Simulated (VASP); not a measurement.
Computed with PBEsol GGA, VASP's PBE PAW potentials (set 64) (plane waves; VASP).

A VASP calculation is set up with these files.

File KPOINTS:
```
K-points
0
gamma
8 8 8
```

### INCAR
```
# general
SYSTEM  = Ta5Si3
PREC    = Accurate
ENCUT   = 400   # plane-wave cut-off (eV)
LREAL   = Auto   # projection in real space or not
LASPH   = .True.   # aspherical one-centre terms

# electronic loop
EDIFF   = 1E-7
NELM    = 100   # most electronic steps
ALGO    = Normal   # blocked Davidson
LMAXMIX = 6   # l cut-off of mixed one-centre charges

# smearing
ISMEAR  = -5

# functional
GGA     = PS   # PBEsol

# ions
ISIF    = 2   # forces and stress, cell fixed

# output
LWAVE   = .False.
LCHARG  = .True.
LORBIT  = 11
NEDOS   = 601   # DOS grid

# other
LEFG    = .True.
```

**POSCAR**
```
Ta5Si3
1.0
 -3.2524484752   3.2524484752   5.9088292754
  3.2524484752  -3.2524484752   5.9088292754
  3.2524484752   3.2524484752  -5.9088292754
Ta Si
10 6
Cart
  2.1803138112   1.0721346640  -1.7764280763
  1.0721346640   2.1803138112   7.6852573517
  2.1803138115  -1.0721346637   4.1324011985
  1.0721346637   4.3245831389   1.7764280769
  1.0721346640   2.1803138112   4.1324011991
  2.1803138112   1.0721346640   1.7764280763
  1.0721346637   4.3245831389  -1.7764280757
  2.1803138115  -1.0721346637   7.6852573511
  0.0000000000   0.0000000000   5.9088292754
  0.0000000000   0.0000000000   0.0000000000
  4.0983217230   0.8458732478   0.0000000012
 -0.8458732478   2.4065752274   5.9088292742
  2.4065752267   0.8458732485   5.9088292754
  0.8458732485   2.4065752267  -0.0000000000
 -0.0000000000   0.0000000000   8.8632439131
  0.0000000000   0.0000000000   2.9544146377
```

POTCAR, in this order: Ta_pv Si (PBE.64 set). Program: vasp_std.

For a metal the tetrahedron method with Blöchl corrections gives inexact stress and forces. Unless said otherwise, spin-orbit coupling is left out, though it shifts the bands of the heavy elements here.

**Question.** What does the run give for the energy per atom (σ→0), band gap (on the k-mesh)?

**Answer.** 
```json
{
 "energy per atom (σ→0)": "-1029.2 kJ/mol of atoms",
 "band gap (on the k-mesh)": "none (metal, semimetal or under 0.01 eV)"
}
```

OSZICAR:
```
...
DAV:  10    -0.170668308238E+03    0.90161E-03   -0.15087E-02 11064   0.508E-01    0.297E-01
DAV:  11    -0.170668178001E+03    0.13024E-03   -0.15233E-03 11968   0.150E-01    0.117E-01
DAV:  12    -0.170668156854E+03    0.21147E-04   -0.38974E-04 11944   0.104E-01    0.226E-02
DAV:  13    -0.170668155728E+03    0.11262E-05   -0.40726E-05 11536   0.296E-02    0.139E-02
DAV:  14    -0.170668154448E+03    0.12796E-05   -0.44393E-06 11408   0.825E-03    0.224E-03
DAV:  15    -0.170668153549E+03    0.89955E-06   -0.51285E-07 10080   0.327E-03    0.126E-03
DAV:  16    -0.170668153484E+03    0.64367E-07   -0.40594E-08  6232   0.872E-04
   1 F= -.17066815E+03 E0= -.17066815E+03  d E =0.000000E+00
```

The structure comes from a computed database's Ta5Si3 entry (I4/mcm); how it stands against other phases isn't given here. It was relaxed first.
